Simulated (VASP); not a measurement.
Calculation: LDA (Ceperley-Alder, Perdew-Zunger), VASP's LDA PAW potentials (set 64) (plane waves; VASP).

A VASP calculation is set up with these files.

### INCAR
```
ISMEAR  =  -5   # tetrahedra, Bloechl
LEFG  =  .TRUE.
LMAXMIX  =  6   # l cut-off of mixed one-centre charges
LWAVE  =  .FALSE.
LORBIT  =  11
PREC  =  Accurate
LREAL  =  .FALSE.   # projection in real space or not
ISIF  =  2   # forces and stress, cell fixed
SYSTEM  =  HfGe2
LASPH  =  .TRUE.
ALGO  =  Normal   # blocked Davidson
EDIFF  =  1E-7   # SCF stop (eV)
NELM  =  100
LCHARG  =  .TRUE.
NEDOS  =  601   # DOS grid
ENCUT  =  400   # plane-wave cut-off (eV)
```

File KPOINTS:
```
Automatic mesh
0
Gamma
10 10 9
0 0 0
```

**POSCAR**
```
HfGe2
1
    1.8685246671    -7.3173930009     0.0000000000
    1.8685246671     7.3173930009     0.0000000000
    0.0000000000     0.0000000000     3.7167266275
Ge Hf
4 2
Direct
  0.9391206057   0.0608793943   0.2500000000
  0.0608793943   0.9391206057   0.7500000000
  0.2498819747   0.7501180253   0.2500000000
  0.7501180253   0.2498819747   0.7500000000
  0.6046227269   0.3953772731   0.2500000000
  0.3953772731   0.6046227269   0.7500000000
```

POTCAR, in this order: Ge_d Hf_pv (LDA.64 set). Program: vasp_std.

Question: What will the output report for the number of irreducible k-points (NKPTS), number of bands (NBANDS), largest plane-wave count, number of space-group operations, FFT grid (NGX, NGY, NGZ)?

Answer: 
```json
{
 "number of irreducible k-points (NKPTS)": "155",
 "number of bands (NBANDS)": "45",
 "largest_plane_wave_count": "1870",
 "number_of_space_group_operations": "8",
 "FFT grid (NGX, NGY, NGZ)": "50 × 50 × 24"
}
```

The structure was generated: HfGe2 was put into the C49 type (Cmcm), which need not be its known phase. It was relaxed first, which changed the volume by -6 %.
